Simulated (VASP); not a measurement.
VASP runs on Mo share one base input (PBE GGA, plane waves, VASP's PBE PAW potentials (set 64)) and change the settings named in each case.

### KPOINTS
```
Automatic mesh
0
gamma
9 9 1
```

### INCAR
```
SYSTEM = Mo
PREC = Accurate
ENCUT = 300
EDIFF = 1E-6
NELM = 100
ALGO = Normal
LREAL = .FALSE.
LASPH = .TRUE.
ISMEAR = -1
SIGMA = 0.1
GGA = PE
LMAXMIX = 4
LWAVE = .FALSE.
LCHARG = .FALSE.
ISIF = 2
```

POSCAR:
```
Mo
1
    2.5964100000     0.0000000000     0.0000000000
    0.0000000000     2.5964100000     0.0000000000
    0.0000000000     0.0000000000    17.7893000000
Mo
4
Direct
  0.0000000000   0.0000000000   0.2810680000
  0.0000000000   0.0000000000   0.4270210000
  0.0000000000   0.0000000000   0.5729790000
  0.0000000000   0.0000000000   0.7189320000
```

POTCAR, in this order: Mo_sv (PBE.64 set). Program: vasp_std.

```
change                                                                                                                                      E(σ→0) (eV/atom)  largest force (eV/Å)  −TS (eV)
------------------------------------------------------------------------------------------------------------------------------------------  ----------------  --------------------  --------
base run                                                                                                                                             -9.4361                 0.323   -0.1656
GGA = PS                                                                                                                                            -10.1664                 0.506   -0.1661
GGA_COMPAT = .FALSE., LNONCOLLINEAR = .TRUE., LSORBIT = .TRUE., MAGMOM = 0.0 0.0 0.0 0.0 0.0 0.0 0.0 0.0 0.0 0.0 0.0 0.0, program vasp_ncl           -9.5401                     …         …
KPOINTS 4×4×1 Γ-centred mesh                                                                                                                         -9.2095                 0.683   -0.2116
```

Question: Complete the blanks.

Answer: 
- GGA_COMPAT = .FALSE., LNONCOLLINEAR = .TRUE., LSORBIT = .TRUE., MAGMOM = 0.0 0.0 0.0 0.0 0.0 0.0 0.0 0.0 0.0 0.0 0.0 0.0, program vasp_ncl, largest force (eV/Å): 0.324
- GGA_COMPAT = .FALSE., LNONCOLLINEAR = .TRUE., LSORBIT = .TRUE., MAGMOM = 0.0 0.0 0.0 0.0 0.0 0.0 0.0 0.0 0.0 0.0 0.0 0.0, program vasp_ncl, −TS (eV): -0.1663

Energies of different potentials or functionals have different zeros.  The cell holds a wide vacuum, so values per volume refer to the whole cell.

Left out are runs that ran out of time, are held back, or changed the cell or the kind of run, fixed moments of cells without a moment, rows past the twelfth, gaps on odd meshes, pressures of charged cells and columns that move by less than the noise.

The cell is an unrelaxed four-layer slab with vacuum, cut from hypothetical simple cubic Mo; real Mo is body-centred cubic.
